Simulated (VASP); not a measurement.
Level of theory: PBEsol GGA, VASP's PBE PAW potentials (set 64) (plane waves; VASP).

VASP input:

**INCAR**
```
SYSTEM  =  Te2Pd
PREC  =  Accurate; ENCUT  =  400; LREAL  =  .False.
LASPH  =  .True.; ICHARG  =  11
EDIFF  =  1E-7; NELM  =  100; ALGO  =  Normal
LMAXMIX  =  4
ISMEAR  =  0; SIGMA  =  0.05
GGA  =  PS
LWAVE  =  .False.; LCHARG  =  .False.; LORBIT  =  11
```

File KPOINTS:
```
k-points along high-symmetry lines
10
Line-mode
Reciprocal
  0.000000   0.000000   0.000000 ! GAMMA
  0.500000   0.000000   0.000000 ! M

  0.500000   0.000000   0.000000 ! M
  0.333333   0.333333   0.000000 ! K

  0.333333   0.333333   0.000000 ! K
  0.000000   0.000000   0.000000 ! GAMMA

  0.000000   0.000000   0.000000 ! GAMMA
  0.000000   0.000000   0.500000 ! A

  0.000000   0.000000   0.500000 ! A
  0.500000   0.000000   0.500000 ! L

  0.500000   0.000000   0.500000 ! L
  0.333333   0.333333   0.500000 ! H

  0.333333   0.333333   0.500000 ! H
  0.000000   0.000000   0.500000 ! A

  0.500000   0.000000   0.500000 ! L
  0.500000   0.000000   0.000000 ! M

  0.333333   0.333333   0.500000 ! H
  0.333333   0.333333   0.000000 ! K
```

**POSCAR**
```
Te2Pd
1
    4.0386195579     0.0000000000    -0.0000000000
   -2.0193097790     3.4975475914     0.0000000000
    0.0000000000    -0.0000000000     5.0553394024
Pd Te
1 2
Direct
  1.0000000000   0.0000000000   0.0000000000
  0.3333330000   0.6666670000   0.2672912363
  0.6666670000   0.3333330000   0.7327087637
```

POTCAR, in this order: Pd Te (PBE.64 set). Program: vasp_std. Read from the step before: CHGCAR.

What VASP printed:

OSZICAR:
```
       N       E                     dE             d eps       ncg     rms          rms(c)
DAV:   1     0.925545218928E+02    0.92555E+02   -0.79481E+03  2708   0.996E+02
DAV:   2    -0.995565677449E+01   -0.10251E+03   -0.10043E+03  3428   0.205E+02
DAV:   3    -0.135249972310E+02   -0.35693E+01   -0.35257E+01  3141   0.404E+01
DAV:   4    -0.135761323285E+02   -0.51135E-01   -0.51103E-01  3865   0.516E+00
DAV:   5    -0.135768567221E+02   -0.72439E-03   -0.72439E-03  3351   0.496E-01
DAV:   6    -0.135768863057E+02   -0.29584E-04   -0.29584E-04  4075   0.807E-02
DAV:   7    -0.135768870032E+02   -0.69741E-06   -0.69685E-06  3184   0.979E-03
DAV:   8    -0.135768870353E+02   -0.32176E-07   -0.32331E-07  2948   0.186E-03
   1 F= -.13576887E+02 E0= -.13575292E+02  d E =-.318940E-02
```

**OUTCAR**
```
 val. band max:        8.3794341566   @ k =   0.1667   0.0000   0.5000

 cond. band min:       8.3974433526   @ k =   0.1111   0.1111   0.5000



 k-point     1 :       0.0000    0.0000    0.0000
  band No.  band energies     occupation
      1      -5.2657      2.00000
      2      -1.7229      2.00000
      3       2.2041      2.00000
      4       3.2854      2.00000
      5       3.2854      2.00000
      6       4.9783      2.00000
      7       4.9783      2.00000
      8       6.0562      2.00000
      9       8.3384      1.75846
     10       8.3384      1.75811
     11       9.0099      0.00000
     12       9.0099      0.00000
     13      10.3718      0.00000
     14      11.3196      0.00000
     15      13.5687      0.00000

 k-point     2 :       0.0556    0.0000    0.0000
  band No.  band energies     occupation
      1      -5.2346      2.00000
      2      -1.7412      2.00000
      3       2.2416      2.00000
      4       3.3011      2.00000
      5       3.3101      2.00000
      6       4.9579      2.00000
      7       4.9662      2.00000
      8       6.0375      2.00000
      9       7.9592      2.00000
     10       8.1093      2.00000
     11       8.9498      0.00000
     12       9.2235      0.00000
     13      10.4924      0.00000
     14      11.5039      0.00000
     15      13.7586      0.00000

 k-point     3 :       0.1111    0.0000    0.0000
  band No.  band energies     occupation
      1      -5.1419      2.00000
      2      -1.7955      2.00000
      3       2.3528      2.00000
      4       3.3472      2.00000
      5       3.3819      2.00000
      6       4.8913      2.00000
      7       4.9326      2.00000
      8       5.9722      2.00000
      9       7.2615      2.00000
     10       7.7052      2.00000
     11       8.6829      0.00000
     12       9.5800      0.00000
     13      10.5689      0.00000
     14      12.0145      0.00000
     15      13.9999      0.00000

...
```

The density is held fixed in this step, so its total energy and stress have no physical meaning. Unless said otherwise, spin-orbit coupling is left out, though it shifts the bands of the heavy elements here.

The structure comes from a measured Te2Pd entry (P-3m1) of the Crystallography Open Database, whose conditions weren't checked. It was relaxed first.
